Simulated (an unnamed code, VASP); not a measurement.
## N (N2): VASP beside the unnamed code

One calculation is typed for both programs; each brings its own data sets and cutoff. How far apart do they land? The structure shown is the end of the VASP relaxation below.

Method: plane waves, with VASP 6.6.1 beside it; single point at LDA, in the unnamed code.

**1. The starting structure**

The cell holds 2 atoms: 2 N. Its edges and angles: a = 11.000 Å, b = 11.500 Å, c = 14.000 Å, α = 90.0°, β = 90.0°, γ = 90.0°. Vacuum lies along a, b and c.

As a file:

```xyz
2
Lattice="11.0000 0.0000 0.0000 0.0000 11.5000 0.0000 0.0000 0.0000 14.0000" Properties=species:S:1:pos:R:3
N     5.5000    5.7500    6.4482
N     5.5000    5.7500    7.5518
```

**2. VASP: relaxation, LDA**

This run makes the geometry at which the two programs are then compared.

Lines of VASP's logs that name or quote its potential files are left out.

Input file INCAR:

```
SYSTEM = N
PREC = Normal
ENCUT = 400
EDIFF = 1E-05
NELM = 120
ISMEAR = 0
SIGMA = 0.01
LREAL = Auto
ALGO = Fast
GGA = CA
NBANDS = 11
LORBIT = 11
LWAVE = .FALSE.
LCHARG = .FALSE.
NCORE = 4
IBRION = 2
NSW = 20
ISIF = 2
EDIFFG = -0.03
POTIM = 0.4
MAXMIX = 40
ISYM = 0
```

Input file POSCAR:

```
N
1.0
   11.0000000000      0.0000000000      0.0000000000
    0.0000000000     11.5000000000      0.0000000000
    0.0000000000      0.0000000000     14.0000000000
N
2
Direct
    0.5000000000      0.5000000000      0.4607142900
    0.5000000000      0.5000000000      0.5392857100
```

Input file KPOINTS:

```
Automatic mesh
0
Gamma
1 1 1
0 0 0
```

Potentials, in the order of the species: N (LDA family, release 64).

Run with:

```
mpirun -np 4 vasp_gam
```

Numbers of over 12 decimals in the logs are rounded to 6 here.

Output:

```text
[banner, memory and clock lines left out]
running    4 mpi-ranks, on    1 nodes
 distrk:  each k-point on    4 cores,    1 groups
 distr:  one band on    4 cores,    1 groups

 POSCAR found type information on POSCAR N
 POSCAR found :  1 types and       2 ions
|                                                                             |
|               ----> ADVICE to this user running VASP <----                  |
|                                                                             |
|     You have a (more or less) 'small supercell' and for smaller cells       |
|     it is recommended to use the reciprocal-space projection scheme!        |
|     The real-space optimization is not efficient for small cells and it     |
|     is also less accurate ...                                               |
|     Therefore, set LREAL=.FALSE. in the INCAR file.                         |
|                                                                             |

 LDA part: xc-table for (Slater(with rela. corr.)+CA(PZ))
 , standard interpolation
 POSCAR, INCAR and KPOINTS ok, starting setup
 FFT: planning ... GRIDC
 FFT: planning ... GRID_SOFT
 FFT: planning ... GRID
 WAVECAR not read
 entering main loop
       N       E                     dE             d eps       ncg     rms          rms(c)
DAV:   1     0.100228453755E+03    0.10023E+03   -0.21352E+03    30   0.391E+02
DAV:   2     0.126235124054E+02   -0.87605E+02   -0.87367E+02    41   0.752E+01
DAV:   3    -0.163426870032E+02   -0.28966E+02   -0.28951E+02    28   0.773E+01
DAV:   4    -0.184626736735E+02   -0.21200E+01   -0.21199E+01    44   0.250E+01
DAV:   5    -0.184645052762E+02   -0.18316E-02   -0.18316E-02    25   0.685E-01    0.812E+00
RMM:   6    -0.176737115615E+02    0.79079E+00   -0.10106E+00    22   0.659E+00    0.457E+00
RMM:   7    -0.174944620631E+02    0.17925E+00   -0.11801E+00    22   0.686E+00    0.116E+00
RMM:   8    -0.174887116794E+02    0.57504E-02   -0.19728E-01    22   0.321E+00    0.402E-01
RMM:   9    -0.174835967124E+02    0.51150E-02   -0.20505E-02    22   0.105E+00    0.629E-02
RMM:  10    -0.174857342625E+02   -0.21376E-02   -0.74585E-03    22   0.562E-01    0.106E-01
RMM:  11    -0.174865053155E+02   -0.77105E-03   -0.12163E-03    22   0.259E-01    0.169E-02
RMM:  12    -0.174868581142E+02   -0.35280E-03   -0.16675E-04    22   0.900E-02    0.122E-02
RMM:  13    -0.174878919311E+02   -0.10338E-02   -0.23827E-04    22   0.795E-02    0.157E-02
RMM:  14    -0.174879276416E+02   -0.35710E-04   -0.78758E-05    21   0.384E-02    0.430E-03
RMM:  15    -0.174882263004E+02   -0.29866E-03   -0.31058E-05    21   0.328E-02    0.790E-03
RMM:  16    -0.174883038553E+02   -0.77555E-04   -0.12964E-05    18   0.188E-02    0.256E-03
RMM:  17    -0.174883516337E+02   -0.47778E-04   -0.93529E-06    17   0.185E-02    0.499E-03
RMM:  18    -0.174883569541E+02   -0.53204E-05   -0.14681E-06    17   0.850E-03
   1 F= -.17488357E+02 E0= -.17488357E+02  d E =-.174884E+02
 curvature:   0.00 expect dE= 0.000E+00 dE for cont linesearch  0.000E+00
 trial: gam= 0.00000 g(F)=  0.235E-01 g(S)=  0.000E+00 ort = 0.000E+00 (trialstep = 0.100E+01)
 search vector abs. value=  0.235E-01
 bond charge predicted
       N       E                     dE             d eps       ncg     rms          rms(c)
DAV:   1    -0.174013193060E+02    0.87032E-01   -0.50259E+00    22   0.183E+01    0.102E+00
RMM:   2    -0.173802728789E+02    0.21046E-01   -0.67275E-02    22   0.196E+00    0.457E-01
RMM:   3    -0.173776311354E+02    0.26417E-02   -0.15204E-02    22   0.959E-01    0.179E-01
RMM:   4    -0.173809351874E+02   -0.33041E-02   -0.11215E-03    22   0.240E-01    0.116E-01
RMM:   5    -0.173836895903E+02   -0.27544E-02   -0.77585E-04    22   0.161E-01    0.539E-02
RMM:   6    -0.173837650170E+02   -0.75427E-04   -0.53935E-04    22   0.132E-01    0.271E-02
RMM:   7    -0.173840414749E+02   -0.27646E-03   -0.21504E-04    23   0.793E-02    0.173E-02
RMM:   8    -0.173841919418E+02   -0.15047E-03   -0.15979E-05    19   0.265E-02    0.132E-02
RMM:   9    -0.173842300866E+02   -0.38145E-04   -0.65715E-06    17   0.159E-02    0.733E-03
RMM:  10    -0.173842551594E+02   -0.25073E-04   -0.11444E-05    17   0.213E-02    0.179E-03
RMM:  11    -0.173842664364E+02   -0.11277E-04   -0.14820E-06    17   0.725E-03    0.205E-03
RMM:  12    -0.173842687901E+02   -0.23537E-05   -0.12274E-07    13   0.352E-03
   2 F= -.17384269E+02 E0= -.17384269E+02  d E =0.104088E+00
 trial-energy change:    0.104088  1 .order    0.097306   -0.023547    0.218159
 step:   0.0844(harm=  0.0974)  dis= 0.00180  next Energy=   -17.489347 (dE=-0.990E-03)
 bond charge predicted
       N       E                     dE             d eps       ncg     rms          rms(c)
DAV:   1    -0.175025332069E+02   -0.11827E+00   -0.42000E+00    22   0.168E+01    0.964E-01
RMM:   2    -0.174895222828E+02    0.13011E-01   -0.44807E-02    22   0.172E+00    0.232E-01
RMM:   3    -0.174891734684E+02    0.34881E-03   -0.95123E-03    22   0.729E-01    0.795E-02
RMM:   4    -0.174893323160E+02   -0.15885E-03   -0.32380E-03    22   0.368E-01    0.301E-02
RMM:   5    -0.174893627397E+02   -0.30424E-04   -0.37521E-04    22   0.131E-01    0.266E-02
RMM:   6    -0.174893589448E+02    0.37949E-05   -0.63704E-05    22   0.483E-02
   3 F= -.17489359E+02 E0= -.17489359E+02  d E =-.100199E-02
 curvature:  -0.05 expect dE=-0.320E-07 dE for cont linesearch -0.320E-07
 trial: gam=-0.00526 g(F)=  0.658E-06 g(S)=  0.000E+00 ort = 0.124E-03 (trialstep = 0.817E+00)
 search vector abs. value=  0.136E-09
 reached required accuracy - stopping structural energy minimisation
```

OUTCAR, selected parts (step 2):

```text
ion  position               nearest neighbor table
   1  0.500  0.500  0.461-   2 1.10
   2  0.500  0.500  0.539-   1 1.10

 Found      1 irreducible k-points:

   k-points           NKPTS =      1   k-points in BZ     NKDIM =      1   number of bands    NBANDS=     11

   dimension x,y,z NGX =    54 NGY =   56 NGZ =   70
   dimension x,y,z NGXF=   108 NGYF=  112 NGZF=  140

   ENCUT  =  400.0 eV  29.40 Ry    5.42 a.u.  17.94 18.75 22.83*2*pi/ulx,y,z

   NELECT =      10.0000    total number of electrons

 k-points in reciprocal lattice and weights: Automatic mesh
   0.00000000  0.00000000  0.00000000       1.000

 average (electrostatic) potential at core
       1 -76.0542       2 -76.0542

 E-fermi : -10.2309

 k-point     1 :       0.0000    0.0000    0.0000
  band No.  band energies     occupation
      1     -28.2929      2.00000
      2     -13.3572      2.00000
      3     -11.8000      2.00000
      4     -11.7988      2.00000
      5     -10.2834      2.00000
      6      -2.2000      0.00000
      7      -2.1990      0.00000
      8      -0.1368      0.00000
      9       0.6232      0.00000
     10       0.6359      0.00000
    ...

  Total       -0.9493719     -0.9156104     -0.9782133      0.0000399      0.0000295     -0.0000323
  in kB       -0.8588719     -0.8283288     -0.8849639      0.0000361      0.0000267     -0.0000292
  external PRESSURE =      -0.8573882 kB  Pullay stress =       0.0000000 kB

  energy-cutoff  :      400.00
  volume of cell :     1771.00
      direct lattice vectors                 reciprocal lattice vectors
    11.000000000  0.000000000  0.000000000     0.090909091  0.000000000  0.000000000
     0.000000000 11.500000000  0.000000000     0.000000000  0.086956522  0.000000000
     0.000000000  0.000000000 14.000000000     0.000000000  0.000000000  0.071428571

 POSITION                                       TOTAL-FORCE (eV/Angst)
 -----------------------------------------------------------------------------------
      5.50000      5.75000      6.44820        -0.000011      0.000010     -0.002920
      5.50000      5.75000      7.55180         0.000011     -0.000010      0.002920
 -----------------------------------------------------------------------------------
    total drift:                                0.000010      0.000008     -0.000005

  FREE ENERGIE OF THE ION-ELECTRON SYSTEM (eV)
  ---------------------------------------------------
  free  energy   TOTEN  =       -17.4893589448 eV

  energy  without entropy=      -17.4893589448  energy(sigma->0) =      -17.48935894

 reached required accuracy - stopping structural energy minimisation

 total charge
# of ion       s       p       d       tot
------------------------------------------
    1        1.377   2.467   0.000   3.844
    2        1.377   2.467   0.000   3.844
--------------------------------------------------
tot          2.754   4.934   0.000   7.688
```

CONTCAR:

```
N
   1.00000000000000
    11.0000000000000000    0.0000000000000000    0.0000000000000000
     0.0000000000000000   11.5000000000000000    0.0000000000000000
     0.0000000000000000    0.0000000000000000   14.0000000000000000
  N
     2
Direct
     0.5000000079350269    0.4999999942362648    0.4605857681746448
     0.4999999920649731    0.5000000057637353    0.5394142318253552
```

**3. The unnamed code: single point, LDA**

The unnamed code runs on its default PAW (the set named soft_2) files.

The same cell, functional (in two slightly different forms), mesh and smearing now go to the unnamed code, which takes its cutoff from its data sets.

Input file input.yaml:

```yaml
crystal:
  lattice:
    - [11.0, 0.0, 0.0]
    - [0.0, 11.5, 0.0]
    - [0.0, 0.0, 14.0]
  atoms:
    - { symbol: "N", position: [0.50000001, 0.49999999, 0.46058577] }
    - { symbol: "N", position: [0.49999999, 0.50000001, 0.53941423] }
hamiltonian:
  xc: lda
  pseudopotentials: { kind: paw }
kpoints:
  mp_grid: { grid: [1, 1, 1] }
scf:
  occupations: { method: gaussian, width: 0.01 }
  n_extra_bands: 4
output:
  forces: true
  eigenvalues: true
```

Run with:

```
dft run input.yaml --threads 8 --pin off --max-ram 18432MiB --backend cpu --events-out ev --progress --plain --runs-dir out
```

Output:

```text
scf.n_extra_bands = 4 over 5 filled bands (N_el = 10.0): the run solves 9 bands
Engine: dft, aarch64-unknown-linux-gnu
Pseudopotentials: kind: paw
Pseudopotential: N, paw, valence charge 5, recommended cutoff 420 eV (normal), N.paw
Functional definition: SPW92
  exchange = slater_x
  correlation = pw_c
Crystal: 2 atoms, lattice volume = 1771.000 Å³
Basis set: ecut = 420 eV, 34701 PW (Γ)
Bands: 9, of which v1, the nominal top of the filled ones, is band 5 counted from 1 (4 counted from 0)
Symmetry: 8 space group operations
Space group: Pmmm (ITA 47), of the structure as read, at distance tolerance 1.2e-4 Å
k-points: 1
Non-local potential: N, projectors of the file, l = 0: 2, l = 1: 2, l = 2: 1
PAW form: soft (Blöchl's): semilocal exchange-correlation on the pseudo side does not see the compensation charge
PAW frozen core: N, regenerated for the run's functional, and the local potential with it (the file was generated under x = pbe(κ = 0.804, μ = 0.219515), c = pbe(β = 0.066725))
PAW one-centre angular grid: N, 110 points (default); XC on 64 Gauss nodes
Initial density: superposition of atomic densities (neutral atoms: chi_scale 0, normalization atom), corrected by the library's trained network
Initial wavefunctions: pseudopotential atomic-orbital guess
Functional: x = slater, c = lda
SCF iter   1: F=—  HF=-747.135853 eV  |F-HF|=—  |Δ(HF+E_count)|=         —  Δρ=1.19e-3  dr2=2.43e-2  ethr=1.77e-3  ⟨swp⟩=5.0  Hψ=59  notcnv=0
preconditioner: auto → Resta (q_TF=auto, 1.151 Å⁻¹)  ε∞=1.1  [insulator: Δε(μ)=8.146 eV  Ē_g=10.595 eV  σ=0.010 eV  W_gap=1.00  n_scr=40 (ndim 8)  ℏωp=2.5 eV  f_vac=0.959  D(μ)=0.00/eV (n_scr^D=0)  ε∞_Penn≈1.1  vacuum switching on, ρ_ref=8.1e-3 e/Å³]
SCF iter   2: F=—  HF=-747.136663 eV  |F-HF|=—  |Δ(HF+E_count)|=   8.11e-4  Δρ=4.70e-4  dr2=1.88e-3  ethr=2.43e-4  ⟨swp⟩=3.0  Hψ=27  notcnv=0
SCF iter   3: F=—  HF=-747.142800 eV  |F-HF|=—  |Δ(HF+E_count)|=   6.14e-3  Δρ=1.51e-4  dr2=2.46e-4  ethr=1.88e-5  ⟨swp⟩=5.0  Hψ=22  notcnv=0
SCF iter   4: F=—  HF=-747.144640 eV  |F-HF|=—  |Δ(HF+E_count)|=   1.84e-3  Δρ=1.66e-5  dr2=2.20e-6  ethr=2.46e-6  ⟨swp⟩=6.0  Hψ=24  notcnv=0
SCF iter   5: F=—  HF=-747.144642 eV  |F-HF|=—  |Δ(HF+E_count)|=   1.40e-6  Δρ=5.41e-6  dr2=2.77e-7  ethr=2.20e-8  ⟨swp⟩=3.0  Hψ=20  notcnv=0
SCF iter   6: F=-747.144642 eV  HF=-747.144642 eV  |F-HF|=1.00e-9  |Δ(HF+E_count)|=   1.27e-7  Δρ=1.23e-6  dr2=1.40e-8  ethr=1.00e-9  ⟨swp⟩=9.0  Hψ=57  notcnv=0
SCF 1 converged in 6 iterations: F = -747.144642 eV  dr2 = 1.40e-8
  greatest PAW one-centre occupation: 0.850 electrons in one spin orbital (limit 2), on the N atom at site 1 (counted from 0), in its partial waves of l = 0
SCF converged after 6 iterations
Free energy (F): -747.144642 eV
Harris-Foulkes:  -747.144642 eV  (|F-HF|=1.00e-9)
Internal energy: -747.144642 eV  (E = F + TS)
E sigma→0 (E₀):  -747.144642 eV
Fermi energy:    -6.234510 eV
--- Per-component energies (eV) ---
  E_band       = -150.301064
  E_kinetic    = 249.186574
  E_local      = -1499.806711  (includes V_loc(G=0)·N_el)
  E_nonlocal   = 98.775864
  E_hartree    = 592.512754
  E_xc         = -112.183263
  E_vxc        = -143.099387  (∫ρ·V_xc dr)
  E_paw        = -236.242332  (= ΣΔE_a)
  E_vpaw       = -40.384338  (= ΣTr[D̂ρ^β])
  E_aug_tail   = 0.000166  (compensation charges beyond the density's cutoff)
  E_ewald      = 160.452218
  E_core_change = 0.160088  (= ΣΔE_core)
  E_smearing   = -0.000000  (= −TS)
  E_closure    = -0.000000  (closes the sum)
  Σ components = -747.144642   (vs F -747.144642, Δ=0.00e0)
--- Forces (eV/Å), atoms counted from 1 ---
  atom   1  N      0.00000000     0.00000000     1.47091206
  atom   2  N      0.00000000     0.00000000    -1.47091206
  max |Σ_I F_I| component: 2.22e-16 eV/Å
--- Band table (eV) ---
  k-point 0: bands = ["-28.0299", "-13.3653", "-11.7297", "-11.7296", "-10.2961", "-2.1729", "-2.1729", "-0.1082", "0.6572"]
```

Run time: 1.5 s. Hardware: 8 threads of Arm Neoverse N1, shared host; peak memory 0.66 GiB.

Reading the cycles: dr2 is the Hartree energy of the density residual (eV), the measure of convergence; HF is the Harris–Foulkes estimate of the energy, which meets the free energy F at convergence.

**4. Side by side**

Known differences besides the potentials themselves: the two LDA forms differ slightly; the cutoff is 420 eV in the unnamed code and 400 eV in VASP (PREC = Normal, projectors in real space); VASP's log shows a relativistic correction to its local exchange, the unnamed code's none. Total energies have different zeros and are not compared.

The two programs side by side:

```tsv
quantity	unnamed code	VASP	difference
gap on the k mesh (eV)	8.123	8.083	+0.040
```

At this near-relaxed geometry the largest component of a force difference is 1474 meV/Å. VASP's last cycles still show a density residual of 3e-03, so its state may not be settled.

**5. Further runs**

Further runs change the set-up of one program: the unnamed code's method, potentials or start, or VASP's data sets, cutoff or form of LDA. The table gives the unnamed code less VASP for each quantity, since a change that brings one quantity closer may part another.

```tsv
run	r.m.s. force difference (meV/Å)	gap on the k mesh (eV)
as above	851	0.040
cores kept as stored	761	0.040
The unnamed code's larger PAW set (cutoff 900 eV)	755	0.044
norm-conserving potentials (cutoff 1143 eV)	535	0.010
```

Wall times of the further runs, in the table's order: the unnamed code 0.91 s, the unnamed code 4.4 s and the unnamed code 5.5 s, on 8 threads of Arm Neoverse N1, shared host.

**6. Results**

```json
{
 "r.m.s. force difference (single point, LDA)": "851 meV/Å"
}
```

In words: The r.m.s. force difference is 851 meV/Å (single point, LDA), beyond the 12 meV/Å picked in this series as the mark of a large difference. Single point, LDA, norm-conserving potentials (cutoff 1143 eV): r.m.s. force difference goes from 851 to 535 meV/Å; the difference in gap on the k mesh goes from 0.040 to 0.010 eV. How closely two codes agree says nothing of how well the functional describes the real material.

[Lines on the potential files, build, host, timing and source positions are cut from VASP's logs without a mark.]

[Logs are printed without paths, hosts, clocks, repeated set-up lines and the standing remarks that a program may print on its own settings, such as how far it seeks lower states.]

[Hosts, paths, dates, database ids (printed as entryN), source tags and the programs' standing remarks are cut or masked in the printed files.]
